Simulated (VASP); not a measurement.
A run of VASP 6.6.1 is set up as follows.

INCAR

```
ALGO = Fast
EDIFF = 1E-7
ENCUT = 520
GGA = PE
ISIF = 2
ISMEAR = 1
LASPH = True
LCHARG = False
LREAL = False
LWAVE = False
NBANDS = 20
NELM = 60
PREC = Accurate
SIGMA = 0.15
```

Contents of KPOINTS:

```
k-points
0
Gamma
  4 4 2
```

POSCAR

```
SbI
1.0
    2.5061630000      4.1327580000      0.0187030000
   -2.4071510000      4.0755930000     -0.0730620000
    0.1215190000     -0.0415600000      6.6903190000
I Sb
2 2
Direct
    0.9736151741      0.0392041353      0.9857795731
    0.9935985038      0.9786299476      0.4778038818
    0.3233259061      0.3435178097      0.2514077331
    0.6859534123      0.6728527977      0.7856978994
```

Potentials or basis: VASP PAW PBE potentials, release 64 (I, Sb).

Command:

```sh
$ cat potpaw_PBE.64/I/POTCAR potpaw_PBE.64/Sb/POTCAR > POTCAR
$ mpirun -np 1 vasp_std > vasp.out
```

Task: Predict the band gap on the k mesh.

Result: None (metal or under the smearing width).

Task: What does it give for the largest force?

Result: 0.785 eV/Å.

Forces on the atoms (eV/Å):
```
I    0.035  0.183  0.141
I    0.050  0.099  0.777
Sb  -0.022  0.065 -0.377
Sb  -0.063 -0.346 -0.541
```

Caveat: the k mesh is coarse (spacing up to 0.47 Å⁻¹), so the values aren't converged. Spin-orbit coupling is left out, which matters for the levels of I, Sb.

The PBE single point behind this (4 atoms in its input) took 24 s on one MPI rank of Intel Xeon 6975P-C (Granite Rapids). The host was shared, so the time is rough.
